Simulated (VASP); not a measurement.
**VASP 6.6.1 run: MgGeAs2**

INCAR

```
BMIX = 0.0001
PREC = Accurate
LASPH = .TRUE.
NBANDS = 21
AMIX = 0.2
GGA = PE
SIGMA = 0.02
NELM = 69
LWAVE = .FALSE.
LCHARG = .FALSE.
ISMEAR = -1
ISIF = 2
EDIFF = 1E-7
IBRION = -1
NSW = 0
ENCUT = 300
LREAL = .FALSE.
```

KPOINTS

```
KPOINTS created by Atomic Simulation Environment
0
Gamma
6 6 4
0 0 0
```

POSCAR

```
Mg As Ge
 1.0000000000000000
     3.8998254263000001    0.0000000000000000    0.0000000000000000
     0.0000000000000000    3.8998254263000001    0.0000000000000000
     0.0000000000000000    0.0000000000000000    6.0778999268999998
 Mg  As  Ge
   1   2   1
Cartesian
 -0.0000000000000000  0.0000000000000000  0.0000000000000000
  0.0000000000000000  1.9499127131500000  1.6083879699931238
  1.9499127131500000  0.0000000000000000  4.4695119569068762
  1.9499127131500000  1.9499127131500000  3.0389499634499999
```

The recommended PBE PAW datasets give the neutral cell 26 valence electrons.

Command

```
mpirun -np 1 vasp_std
```

OSZICAR

```
N       E                     dE             d eps       ncg     rms          rms(c)
DAV:   1     0.141045119500E+03    0.14105E+03   -0.92082E+03  1458   0.133E+03
DAV:   2     0.290395528931E+01   -0.13814E+03   -0.13203E+03  1349   0.381E+02
DAV:   3    -0.158785296384E+02   -0.18782E+02   -0.18685E+02  1534   0.947E+01
DAV:   4    -0.164687002712E+02   -0.59017E+00   -0.58994E+00  1480   0.186E+01
DAV:   5    -0.164782710959E+02   -0.95708E-02   -0.95706E-02  1513   0.258E+00    0.450E+00
DAV:   6    -0.161860823284E+02    0.29219E+00   -0.20428E-01  1634   0.302E+00    0.347E+00
DAV:   7    -0.160171057379E+02    0.16898E+00   -0.70970E-01  1465   0.457E+00    0.150E+00
DAV:   8    -0.160094048124E+02    0.77009E-02   -0.69754E-02  1561   0.236E+00    0.557E-01
DAV:   9    -0.160097914942E+02   -0.38668E-03   -0.75205E-03  1370   0.467E-01    0.127E-01
DAV:  10    -0.160094876952E+02    0.30380E-03   -0.10345E-03  1747   0.314E-01    0.844E-02
DAV:  11    -0.160094507217E+02    0.36974E-04   -0.29367E-04  1610   0.115E-01    0.478E-02
DAV:  12    -0.160094808585E+02   -0.30137E-04   -0.64794E-05  1590   0.587E-02    0.229E-02
DAV:  13    -0.160094846776E+02   -0.38191E-05   -0.23929E-05  1730   0.650E-02    0.988E-03
DAV:  14    -0.160094864714E+02   -0.17938E-05   -0.77150E-06  1365   0.121E-02    0.397E-03
DAV:  15    -0.160094862910E+02    0.18038E-06   -0.89517E-07  1538   0.828E-03    0.303E-03
DAV:  16    -0.160094861305E+02    0.16051E-06   -0.99395E-08   835   0.143E-03    0.126E-03
DAV:  17    -0.160094860808E+02    0.49641E-07   -0.38191E-08   745   0.954E-04
   1 F= -.16009486E+02 E0= -.16008704E+02  d E =-.156392E-02
```

From OUTCAR

```
k-points           NKPTS =     30   k-points in BZ     NKDIM =     30   number of bands    NBANDS=     21

   NELECT =      26.0000    total number of electrons

   dimension x,y,z NGX =    24 NGY =   24 NGZ =   36
   dimension x,y,z NGXF=    48 NGYF=   48 NGZF=   72

  energy-cutoff  :      300.00
  volume of cell :       92.44
      direct lattice vectors                 reciprocal lattice vectors
     3.899825426  0.000000000  0.000000000     0.256421734  0.000000000  0.000000000
     0.000000000  3.899825426  0.000000000     0.000000000  0.256421734  0.000000000
     0.000000000  0.000000000  6.077899927     0.000000000  0.000000000  0.164530514

 k-points in reciprocal lattice and weights: KPOINTS created by Atomic Simulation Env
   0.00000000  0.00000000  0.00000000       0.007
   0.16666667  0.00000000  0.00000000       0.028
   0.33333333  0.00000000  0.00000000       0.028
   0.50000000  0.00000000  0.00000000       0.014
   0.16666667  0.16666667  0.00000000       0.028
   0.33333333  0.16666667  0.00000000       0.056
   0.50000000  0.16666667  0.00000000       0.028
   0.33333333  0.33333333  0.00000000       0.028
   ...

 E-fermi :   3.7425

 k-point     1 :       0.0000    0.0000    0.0000
  band No.  band energies     occupation
      1     -21.3821      2.00000
      2     -21.3794      2.00000
      3     -21.3794      2.00000
      4     -21.3633      2.00000
      5     -21.3413      2.00000
      6      -9.4162      2.00000
      7      -6.9403      2.00000
      8      -3.1467      2.00000
      9       0.8860      2.00000
     10       0.8860      2.00000
     11       2.9407      2.00000
     12       3.5309      1.99995
     13       3.7300      1.30183
     14       3.7300      1.30183
     15       4.6409      0.00000
     16       7.0979      0.00000
     17       7.5704      0.00000
     18       7.5704      0.00000
     19       7.9987      0.00000
     20      11.6360      0.00000
     21      11.7856      0.00000

 k-point     2 :       0.1667    0.0000    0.0000
  band No.  band energies     occupation
      1     -21.3825      2.00000
      2     -21.3790      2.00000
      3     -21.3782      2.00000
      4     -21.3626      2.00000
      5     -21.3417      2.00000
      6      -9.2159      2.00000
      7      -6.8982      2.00000
      8      -3.1785      2.00000
      9      -0.1518      2.00000
     10       1.0302      2.00000
     11       2.1654      2.00000
     12       2.5828      2.00000
     13       3.7401      1.05865
     14       4.3344      0.00000
     15       6.1057      0.00000
     16       7.1896      0.00000
     17       7.6663      0.00000
     18       7.8789      0.00000
     19       8.8731      0.00000
     20      11.9200      0.00000
     21      12.1331      0.00000

 ...

  Total        3.7176532      3.7176532      3.1244654      0.0000000      0.0000000      0.0000000
  in kB       64.4370386     64.4370386     54.1554820      0.0000000      0.0000000      0.0000000
  external PRESSURE =      61.0098531 kB  Pullay stress =       0.0000000 kB

 POSITION                                       TOTAL-FORCE (eV/Angst)
 -----------------------------------------------------------------------------------
      0.00000      0.00000      0.00000         0.000000     -0.000000     -0.000000
      0.00000      1.94991      1.60839         0.000000     -0.000000     -0.194799
      1.94991      0.00000      4.46951        -0.000000      0.000000      0.194799
      1.94991      1.94991      3.03895         0.000000     -0.000000     -0.000000
 -----------------------------------------------------------------------------------
    total drift:                                0.000000      0.000000     -0.000000

  FREE ENERGIE OF THE ION-ELECTRON SYSTEM (eV)
  ---------------------------------------------------
  free  energy   TOTEN  =       -16.0094860808 eV

  energy  without entropy=      -16.0079221583  energy(sigma->0) =      -16.00870412
```

It converged. Results: gap between bands v and c on the k mesh -0.09 eV (bands overlap: a metal); least direct gap on the k mesh 0.00 eV; pressure 6.1 GPa; largest force 0.19 eV/Å. Band v is the last that the valence electrons fill when counted band by band, and c is the next.

On sound settings PBE gives a gap of -0.09 eV on its mesh and a pressure of 6.5 GPa for the intended cell.

The run took about 12 s on one core of a shared host (Intel Xeon 6975P-C) and held 0.17 GiB at most.
